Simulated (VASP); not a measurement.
# BiSb (Fm-3m) in VASP: single point with PBEsol

Aim: the single point of BiSb with PBEsol.

Program: VASP 6.6.1. These are calculated values, not measurements. Logs are shortened: lines on timing, memory, paths and dates and some standing lists are left out, and cuts for length are marked.

## (1) The cell of the first run

It takes space group Fm-3m (No. 225, cubic). The conventional cell has a = 6.301 Å, b = 6.301 Å, c = 6.301 Å, α = 90.00°, β = 90.00°, γ = 90.00°. Bi (site symmetry m-3m) has 6 Sb at 3.15 Å within 4.1 Å. Within 4.1 Å of Sb (site symmetry m-3m) lie 6 Bi at 3.15 Å.

## (2) Single point, PBEsol

INCAR reads:

```
PREC     = Accurate       # precision mode
ENCUT    = 500            # plane-wave cutoff, eV
EDIFF    = 1E-6           # SCF threshold, eV
ISMEAR   = -1             # smearing method
SIGMA    = 0.03           # smearing width, eV
LREAL    = False          # projectors in reciprocal space
LASPH    = True           # aspherical terms in the spheres
NELM     = 120            # most SCF steps
ALGO     = Normal         # electronic algorithm
ISIF     = 2              # what is computed and relaxed
LWAVE    = False          # write WAVECAR
LCHARG   = True           # write CHGCAR
GGA      = PS             # functional
LELF     = True           # ELF
LVHAR    = True         
NBANDS   = 17             # bands
GGA_COMPAT= False
```

KPOINTS reads:

```
Automatic mesh
0
Gamma
  6 6 6
```

POSCAR reads:

```
BiSb
1.0
    0.0000000000      3.1506611813      3.1506611813
    3.1506611813      0.0000000000      3.1506611813
    3.1506611813      3.1506611813      0.0000000000
Bi Sb
1 1
Direct
    0.0000000000      0.0000000000      0.0000000000
    0.5000000000      0.5000000000      0.5000000000
```

Potentials or basis: VASP PAW PBE potentials, release 64 (Bi_d, Sb).

The run is started by

```sh
cat potpaw_PBE.64/Bi_d/POTCAR potpaw_PBE.64/Sb/POTCAR > POTCAR
mpirun -np 1 vasp_std > vasp.out
```

OUTCAR:

```text
PREC = Accurate
   ENCUT = 500
   EDIFF = 1E-6
   ISMEAR = -1
   LREAL = False
   LASPH = True
   NELM = 120
   ISIF = 2
   GGA = PS

 ion  position               nearest neighbor table
   1  0.000  0.000  0.000-   2 3.15   2 3.15   2 3.15   2 3.15   2 3.15   2 3.15
   2  0.500  0.500  0.500-   1 3.15   1 3.15   1 3.15   1 3.15   1 3.15   1 3.15

  LATTYP: Found a face centered cubic cell.
 ALAT       =     6.3013223626

  Lattice vectors:

 A1 = (   0.0000000000,   3.1506611813,   3.1506611813)
 A2 = (   3.1506611813,   0.0000000000,   3.1506611813)
 A3 = (   3.1506611813,   3.1506611813,   0.0000000000)

Analysis of symmetry for initial positions (statically):
=====================================================================
 Subroutine PRICEL returns:
 Original cell was already a primitive cell.

 Routine SETGRP: Setting up the symmetry group for a
 face centered cubic supercell.

 Subroutine GETGRP returns: Found 48 space group operations
 (whereof 48 operations were pure point group operations)
 out of a pool of 48 trial point group operations.

The static configuration has the point symmetry O_h .

Analysis of symmetry for dynamics (positions and initial velocities):
=====================================================================
 Subroutine PRICEL returns:
 Original cell was already a primitive cell.

 Routine SETGRP: Setting up the symmetry group for a
 face centered cubic supercell.

 Subroutine GETGRP returns: Found 48 space group operations
 (whereof 48 operations were pure point group operations)
 out of a pool of 48 trial point group operations.

The dynamic configuration has the point symmetry O_h .

 Subroutine INISYM returns: Found 48 space group operations
 (whereof 48 operations are pure point group operations),
 and found     1 'primitive' translations

----------------------------------------------------------------------------------------

                                     Primitive cell

  volume of cell :      62.5511

  direct lattice vectors                    reciprocal lattice vectors
     0.000000000  3.150661181  3.150661181    -0.158696848  0.158696848  0.158696848
     3.150661181  0.000000000  3.150661181     0.158696848 -0.158696848  0.158696848
     3.150661181  3.150661181  0.000000000     0.158696848  0.158696848 -0.158696848

  length of vectors
     4.455707773  4.455707773  4.455707773     0.274871005  0.274871005  0.274871005

  position of ions in fractional coordinates (direct lattice)
     0.000000000  0.000000000  0.000000000
     0.500000000  0.500000000  0.500000000

  ion indices of the primitive-cell ions
   primitive index   ion index
                 1           1
                 2           2

----------------------------------------------------------------------------------------

 KPOINTS: Automatic mesh

Automatic generation of k-mesh.
 Grid dimensions read from file:
 generate k-points for:    6    6    6

 Generating k-lattice:

  Cartesian coordinates                     Fractional coordinates (reciprocal lattice)
    -0.026449475  0.026449475  0.026449475     0.166666667  0.000000000  0.000000000
     0.026449475 -0.026449475  0.026449475     0.000000000  0.166666667  0.000000000
     0.026449475  0.026449475 -0.026449475     0.000000000  0.000000000  0.166666667

  Length of vectors
     0.045811834  0.045811834  0.045811834

  Shift w.r.t. Gamma in fractional coordinates (k-lattice)
     0.000000000  0.000000000  0.000000000

 Subroutine IBZKPT returns following result:
 ===========================================

 Found     16 irreducible k-points:

 Following reciprocal coordinates:
            Coordinates               Weight
  0.000000  0.000000  0.000000      1.000000
  0.166667  0.000000  0.000000      8.000000
  0.333333  0.000000  0.000000      8.000000
  0.500000  0.000000  0.000000      4.000000
  0.166667  0.166667  0.000000      6.000000
  0.333333  0.166667  0.000000     24.000000
[... 8 lines left out ...]
 -0.333333  0.333333  0.166667     24.000000
 -0.333333  0.500000  0.166667     12.000000
   k-points           NKPTS =     16   k-points in BZ     NKDIM =     16   number of bands    NBANDS=     17
   number of dos      NEDOS =    301   number of ions     NIONS =      2
   total plane-waves  NPLWV =  32768
   dimension x,y,z NGX =    32 NGY =   32 NGZ =   32
   dimension x,y,z NGXF=    64 NGYF=   64 NGZF=   64
   ions per type =               1   1
   NGX,Y,Z   is equivalent  to a cutoff of  11.94, 11.94, 11.94 a.u.
   NGXF,Y,Z  is equivalent  to a cutoff of  23.88, 23.88, 23.88 a.u.
 SYSTEM =  unknown system
   PREC   = accura    normal or accurate (medium, high low for compatibility)
   ISTART =      0    job   : 0-new  1-cont  2-samecut
   ICHARG =      2    charge: 1-file 2-atom 10-const
   ISPIN  =      1    spin polarized calculation?
   LNONCOLLINEAR =      F non collinear calculations
   LSORBIT =      F    spin-orbit coupling
   LASPH  =      T    aspherical Exc in radial PAW
   ENCUT  =  500.0 eV  36.75 Ry    6.06 a.u.   8.12  8.12  8.12*2*pi/ulx,y,z
   NELM   =    120;   NELMIN=  2; NELMDL= -5     # of ELM steps
   EDIFF  = 0.1E-05   stopping-criterion for ELM
   LREAL  =      F    real-space projection
   EDIFFG = 0.1E-04   stopping-criterion for IOM
   NSW    =      0    number of steps for IOM
   IBRION =     -1    ionic relax: 0-MD 1-quasi-New 2-CG
   NFREE  =      0    steps in history (QN), initial steepest desc. (CG)
   ISIF   =      2    stress and relaxation
   ISYM   =      2    0-nonsym 1-usesym 2-fastsym
   POTIM  = 0.5000    time-step for ionic-motion
   TEBEG  =    0.0;   TEEND  =   0.0 temperature during run
   PSTRESS=    0.0 pullay stress
   NELECT =      20.0000    total number of electrons
   NUPDOWN=      -1.0000    fix difference up-down
   EMIN   =  10.00;   EMAX   =-10.00  energy-range for DOS
   EFERMI =   0.00;   METHOD = LEGACY
   ISMEAR =    -1;   SIGMA  =   0.03  broadening in eV -4-tet -1-fermi 0-gaus
   EFERMI_NEDOS =   21; number of points for ismear=-14 and -15
   IALGO  =     38    algorithm
   IMIX   =      4    mixing-type and parameters
     AMIX     =   0.40;   BMIX     =  1.00
     AMIX_MAG =   1.60;   BMIX_MAG =  1.00
  volume/ion in A,a.u.               =      31.28       211.06
  Fermi-wavevector in a.u.,A,eV,Ry     =   1.119455  2.115462 17.050528  1.253178
  Thomas-Fermi vector in A             =   2.256094
   LORBIT       =      0    0 simple, 1 ext, 2 COOP (PROOUT), +10 PAW based schemes
   GGA     = PS    functional components
   LHFCALC =     F    Hartree Fock is set to
   AEXX    =    0.0000 exact exchange contribution
   IVDW    =     0    specifies the selected vdW correction
   LEPSILON=     F    determine dielectric tensor
   LRPA    =     F    only Hartree local field effects (RPA)
 non-spin polarized calculation
  energy-cutoff  :      500.00
  volume of cell :       62.55
 maximum number of plane-waves:      1600
   NGX = 17   NGY = 17   NGZ = 17

 number of electron      20.0000007 magnetization

 Free energy of the ion-electron system (eV)
  ---------------------------------------------------
  ext. energy  EPLUGINS =         0.00000000
  ---------------------------------------------------
  free energy    TOTEN  =        -8.80053961 eV

  energy without entropy =       -8.79541477  energy(sigma->0) =       -8.79797719

 E-fermi :   6.9841     XC(G=0):  -9.9188

 val. band max:        6.9292692452   @ k =  -0.3333   0.3333   0.1667
 cond. band min:       6.9886067318   @ k =   0.1667   0.1667   0.0000
 fundamental gap:      0.0593374866
 Fermi energy:         6.9840923746

 k-point     1 :       0.0000    0.0000    0.0000
  band No.  band energies     occupation
      1     -15.8803      2.00000
      2     -15.8803      2.00000
      3     -15.8708      2.00000
      4     -15.8708      2.00000
      5     -15.8708      2.00000
      6      -6.0479      2.00000
[... 9 lines left out ...]
     16      12.0909      0.00000
     17      13.4915      0.00000

 k-point     2 :       0.1667    0.0000    0.0000
  band No.  band energies     occupation
      1     -15.8817      2.00000
      2     -15.8817      2.00000
      3     -15.8702      2.00000
      4     -15.8687      2.00000
      5     -15.8687      2.00000
      6      -5.7729      2.00000
[... 9 lines left out ...]
     16      12.6221      0.00000
     17      15.4526      0.00000

 k-point     3 :       0.3333    0.0000    0.0000
  band No.  band energies     occupation
      1     -15.8852      2.00000
      2     -15.8852      2.00000
      3     -15.8691      2.00000
      4     -15.8639      2.00000
      5     -15.8639      2.00000
      6      -4.9944      2.00000
[... 9 lines left out ...]
     16      14.1058      0.00000
     17      17.8562      0.00000

 k-point     4 :       0.5000    0.0000    0.0000
  band No.  band energies     occupation
      1     -15.8871      2.00000
      2     -15.8871      2.00000
      3     -15.8685      2.00000
      4     -15.8613      2.00000
      5     -15.8613      2.00000
      6      -4.2267      2.00000
[... 9 lines left out ...]
     16      15.9609      0.00000
     17      15.9609      0.00000
[... 183 lines left out ...]
      1     -15.8915      2.00000
      2     -15.8803      2.00000
      3     -15.8703      2.00000
      4     -15.8619      2.00000
      5     -15.8599      2.00000
      6      -4.4382      2.00000
[... 9 lines left out ...]
     16      15.4610      0.00000
     17      16.1614      0.00000

 k-point    15 :      -0.3333    0.3333    0.1667
  band No.  band energies     occupation
      1     -15.8916      2.00000
      2     -15.8818      2.00000
      3     -15.8663      2.00000
      4     -15.8650      2.00000
      5     -15.8578      2.00000
      6      -3.9091      2.00000
[... 9 lines left out ...]
     16      16.8521      0.00000
     17      17.1535      0.00000

 k-point    16 :      -0.3333    0.5000    0.1667
  band No.  band energies     occupation
      1     -15.8952      2.00000
      2     -15.8782      2.00000
      3     -15.8711      2.00000
      4     -15.8610      2.00000
      5     -15.8558      2.00000
      6      -3.8672      2.00000
[... 9 lines left out ...]
     16      17.4314      0.00000
     17      17.9063      0.00000

------------------------ aborting loop because EDIFF is reached ----------------------------------------

  FORCE on cell =-STRESS in cart. coord.  units (eV):
  Direction    XX          YY          ZZ          XY          YZ          ZX
  --------------------------------------------------------------------------------------
  -------------------------------------------------------------------------------------
  Total       -0.0134355     -0.0134355     -0.0134355     -0.0000000      0.0000000     -0.0000000
  in kB       -0.3441342     -0.3441342     -0.3441342     -0.0000000      0.0000000     -0.0000000
  external PRESSURE =      -0.3441342 kB  Pullay stress =       0.0000000 kB

 VOLUME and BASIS-vectors are now :
 -----------------------------------------------------------------------------
  energy-cutoff  :      500.00
  volume of cell :       62.55
      direct lattice vectors                 reciprocal lattice vectors
     0.000000000  3.150661181  3.150661181    -0.158696848  0.158696848  0.158696848
     3.150661181  0.000000000  3.150661181     0.158696848 -0.158696848  0.158696848
     3.150661181  3.150661181  0.000000000     0.158696848  0.158696848 -0.158696848

 POSITION                                       TOTAL-FORCE (eV/Angst)
 -----------------------------------------------------------------------------------
      0.00000      0.00000      0.00000         0.000000      0.000000     -0.000000
      3.15066      3.15066      3.15066        -0.000000     -0.000000      0.000000
 -----------------------------------------------------------------------------------
    total drift:                                0.000000     -0.000000     -0.000000

  FREE ENERGIE OF THE ION-ELECTRON SYSTEM (eV)
  ---------------------------------------------------
  free  energy   TOTEN  =        -8.8005396138 eV

  energy  without entropy=       -8.7954147745  energy(sigma->0) =       -8.79797719
```

Wall time 19 s (1 thread of AMD EPYC (Zen 3), shared host); peak memory 0.15 GiB.

Results:

* Free energy: -8.8005 eV
* Pressure: 0.0 GPa
* Band gap on the k mesh: zero (bands 10 and 11 overlap by 0.36 eV)

Caveat: the PAW data sets were made with another functional, which shifts forces and pressure a little; spin-orbit coupling is left out, which moves the levels of the heavy elements.

The gap in the log of VASP goes by the Fermi energy; the results here count the filled bands.